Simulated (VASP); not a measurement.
Method: PBEsol GGA, VASP's PBE PAW potentials (set 64) (plane waves; VASP).

A VASP calculation is set up with these files.

File KPOINTS:
```
Automatic mesh
0
Gamma
9 9 9
0 0 0
```

**INCAR**
```
# general
SYSTEM =ErTe
PREC   =Accurate
ENCUT  =300   # plane-wave cut-off (eV)
LREAL  =.False.   # projection in real space or not
LASPH  =.True.   # aspherical one-centre terms

# electronic loop
EDIFF  =1E-6   # SCF stop (eV)
NELM   =100   # most electronic steps
ALGO   =Normal
LMAXMIX=6   # l cut-off of mixed one-centre charges

# smearing
ISMEAR =-1   # Fermi-Dirac
SIGMA  =0.1   # width (eV)

# functional
GGA    =PS   # PBEsol

# spin
ISPIN  =2   # spin-polarised
MAGMOM =3.0 0.0

# ions
ISIF   =2   # forces and stress, cell fixed

# output
LWAVE  =.False.
LCHARG =.False.
LORBIT =11   # lm-projected
```

File POSCAR:
```
ErTe
1
    0.0000000000     3.0315000000     3.0315000000
    3.0315000000     0.0000000000     3.0315000000
    3.0315000000     3.0315000000     0.0000000000
Er Te
1 1
Direct
  0.0000000000   0.0000000000   0.0000000000
  0.5000000000   0.5000000000   0.5000000000
```

POTCAR, in this order: Er Te (PBE.64 set). Program: vasp_std.

The run wrote:

### OUTCAR
```
 ion  position               nearest neighbor table
   1  0.000  0.000  0.000-   2 3.03   2 3.03   2 3.03   2 3.03   2 3.03   2 3.03
   2  0.500  0.500  0.500-   1 3.03   1 3.03   1 3.03   1 3.03   1 3.03   1 3.03
  LATTYP: Found a face centered cubic cell.
 ALAT       =     6.0630000000
 Subroutine PRICEL returns:
 Original cell was already a primitive cell.
 Subroutine GETGRP returns: Found 48 space group operations
The static configuration has the point symmetry O_h .
The dynamic configuration has the point symmetry O_h .
The overall configuration has the point symmetry O_h .
 Subroutine INISYM returns: Found 48 space group operations
 Subroutine IBZKPT returns following result:
 Found     35 irreducible k-points:

 Following reciprocal coordinates:
            Coordinates               Weight
  0.000000  0.000000  0.000000      1.000000
  0.111111  0.000000  0.000000      8.000000
  0.222222  0.000000  0.000000      8.000000
  0.333333  0.000000  0.000000      8.000000
  0.444444  0.000000  0.000000      8.000000
  0.111111  0.111111  0.000000      6.000000
  0.222222  0.111111  0.000000     24.000000
  0.333333  0.111111  0.000000     24.000000
  0.444444  0.111111  0.000000     24.000000
 -0.444444  0.111111  0.000000     24.000000
 -0.333333  0.111111  0.000000     24.000000
 -0.222222  0.111111  0.000000     24.000000
 -0.111111  0.111111  0.000000     12.000000
  0.222222  0.222222  0.000000      6.000000
  0.333333  0.222222  0.000000     24.000000
  0.444444  0.222222  0.000000     24.000000
 -0.444444  0.222222  0.000000     24.000000
 -0.333333  0.222222  0.000000     24.000000
 -0.222222  0.222222  0.000000     12.000000
  0.333333  0.333333  0.000000      6.000000
  0.444444  0.333333  0.000000     24.000000
 -0.444444  0.333333  0.000000     24.000000
 -0.333333  0.333333  0.000000     12.000000
  0.444444  0.444444  0.000000      6.000000
 -0.444444  0.444444  0.000000     12.000000
  0.333333  0.222222  0.111111     24.000000
  0.444444  0.222222  0.111111     48.000000
 -0.444444  0.222222  0.111111     48.000000
  0.444444  0.333333  0.111111     24.000000
 -0.444444  0.333333  0.111111     48.000000
 -0.333333  0.333333  0.111111     48.000000
 -0.222222  0.333333  0.111111     24.000000
 -0.444444  0.444444  0.111111     24.000000
 -0.333333  0.444444  0.111111     24.000000
 -0.333333  0.444444  0.222222     24.000000
   k-points           NKPTS =     35   k-points in BZ     NKDIM =     35   number of bands    NBANDS=     20
   number of dos      NEDOS =    301   number of ions     NIONS =      2
   total plane-waves  NPLWV =  13824
   dimension x,y,z NGX =    24 NGY =   24 NGZ =   24
   dimension x,y,z NGXF=    48 NGYF=   48 NGZF=   48
   ions per type =               1   1
   PREC   = accura    normal or accurate (medium, high low for compatibility)
   ISTART =      0    job   : 0-new  1-cont  2-samecut
   ICHARG =      2    charge: 1-file 2-atom 10-const
   ISPIN  =      2    spin polarized calculation?
   LNONCOLLINEAR =      F non collinear calculations
   LSORBIT =      F    spin-orbit coupling
   INIWAV =      1    electr: 0-lowe 1-rand  2-diag
   ENCUT  =  300.0 eV  22.05 Ry    4.70 a.u.   6.05  6.05  6.05*2*pi/ulx,y,z
   NELM   =    100;   NELMIN=  2; NELMDL= -5     # of ELM steps
   EDIFF  = 0.1E-05   stopping-criterion for ELM
   LREAL  =      F    real-space projection
   NLSPLINE    = F    spline interpolate recip. space projectors
   LMAXMIX     =    6 max onsite mixed and CHGCAR
   VOSKOWN=      0    Vosko Wilk Nusair interpolation
   EDIFFG = 0.1E-04   stopping-criterion for IOM
   NSW    =      0    number of steps for IOM
   NBLOCK =      1;   KBLOCK =      1    inner block; outer block
...
```

**OSZICAR**
```
       N       E                     dE             d eps       ncg     rms          rms(c)
DAV:   1     0.151571869148E+03    0.15157E+03   -0.79072E+03  3676   0.258E+03
DAV:   2     0.137405846283E+02   -0.13783E+03   -0.13083E+03  3716   0.327E+02
DAV:   3    -0.864774839944E+01   -0.22388E+02   -0.21931E+02  3764   0.112E+02
DAV:   4    -0.115542015295E+02   -0.29065E+01   -0.28759E+01  4952   0.402E+01
DAV:   5    -0.117148118525E+02   -0.16061E+00   -0.16044E+00  4408   0.990E+00    0.255E+01
DAV:   6    -0.120676255900E+02   -0.35281E+00   -0.19579E+00  4252   0.136E+01    0.163E+01
DAV:   7    -0.129992215644E+02   -0.93160E+00   -0.12377E+01  3276   0.477E+01    0.214E+01
DAV:   8    -0.122457228748E+02    0.75350E+00   -0.83449E-01  4048   0.225E+01    0.809E+00
DAV:   9    -0.120146737781E+02    0.23105E+00   -0.70743E-01  3832   0.173E+01    0.371E+00
DAV:  10    -0.119880453351E+02    0.26628E-01   -0.17208E-01  5200   0.534E+00    0.212E+00
DAV:  11    -0.119935161327E+02   -0.54708E-02   -0.32275E-02  5296   0.190E+00    0.142E+00
DAV:  12    -0.120024798017E+02   -0.89637E-02   -0.10602E-02  4988   0.116E+00    0.111E+00
DAV:  13    -0.120022761297E+02    0.20367E-03   -0.18623E-03  4992   0.453E-01    0.842E-01
DAV:  14    -0.120003091242E+02    0.19670E-02   -0.20872E-02  3520   0.178E+00    0.459E-01
DAV:  15    -0.120011687739E+02   -0.85965E-03   -0.12405E-03  5124   0.426E-01    0.277E-01
DAV:  16    -0.120008400519E+02    0.32872E-03   -0.29401E-04  4420   0.233E-01    0.131E-01
DAV:  17    -0.120006371675E+02    0.20288E-03   -0.54737E-04  4752   0.169E-01    0.102E-01
DAV:  18    -0.120006553181E+02   -0.18151E-04   -0.26336E-05  5104   0.722E-02    0.617E-02
DAV:  19    -0.120006459477E+02    0.93704E-05   -0.36204E-05  3832   0.682E-02    0.182E-02
DAV:  20    -0.120006496552E+02   -0.37075E-05   -0.29571E-06  3324   0.179E-02    0.117E-02
DAV:  21    -0.120006502134E+02   -0.55814E-06   -0.16277E-06  2024   0.190E-02
   1 F= -.12000650E+02 E0= -.11878491E+02  d E =-.244319E+00  mag=     2.2678
```

OUTCAR:
```
------------------------ aborting loop because EDIFF is reached ----------------------------------------
  FORCE on cell =-STRESS in cart. coord.  units (eV):
  Direction    XX          YY          ZZ          XY          YZ          ZX
  --------------------------------------------------------------------------------------
  Total        0.1621121      0.1621121      0.1621121      0.0000000     -0.0000000      0.0000000
  in kB        4.6614752      4.6614752      4.6614752      0.0000000     -0.0000000      0.0000000
  external PRESSURE =       4.6614752 kB  Pullay stress =       0.0000000 kB
  volume of cell :       55.72
      direct lattice vectors                 reciprocal lattice vectors
     0.000000000  3.031500000  3.031500000    -0.164934851  0.164934851  0.164934851
     3.031500000  0.000000000  3.031500000     0.164934851 -0.164934851  0.164934851
     3.031500000  3.031500000  0.000000000     0.164934851  0.164934851 -0.164934851
 POSITION                                       TOTAL-FORCE (eV/Angst)
 -----------------------------------------------------------------------------------
      0.00000      0.00000      0.00000        -0.000000      0.000000      0.000000
      3.03150      3.03150      3.03150         0.000000     -0.000000     -0.000000
 -----------------------------------------------------------------------------------
    total drift:                                0.000000     -0.000000     -0.000000
  FREE ENERGIE OF THE ION-ELECTRON SYSTEM (eV)
  ---------------------------------------------------
  free  energy   TOTEN  =       -12.0006502134 eV

  energy  without entropy=      -11.7563316362  energy(sigma->0) =      -11.87849092

 total charge

# of ion       s       p       d       f       tot
--------------------------------------------------
    1        2.055   5.772   0.388  11.459  19.673
    2        1.337   2.171   0.034   0.000   3.542
--------------------------------------------------
tot          3.392   7.943   0.422  11.459  23.215

 magnetization (x)

# of ion       s       p       d       f       tot
--------------------------------------------------
    1        0.000  -0.018   0.004   2.312   2.299
    2       -0.000  -0.000  -0.004   0.000  -0.005
--------------------------------------------------
tot         -0.000  -0.018  -0.000   2.312   2.294
```
(Selected blocks of OUTCAR.)

At this cut-off the stress carries a Pulay error, which pulls relaxed volumes low.

The structure comes from a measured ErTe entry of the Crystallography Open Database, whose conditions weren't checked. The cell was not relaxed at this level.

Er's 4f electrons are treated as valence here, without a Hubbard U or spin–orbit coupling. The 4f bands lie at the Fermi level and are partly filled, a known failing of semilocal functionals for open 4f shells, so the moment and the metallic f states shouldn't be taken as those of real ErTe. With one Er per cell, only ferromagnetic order was run.
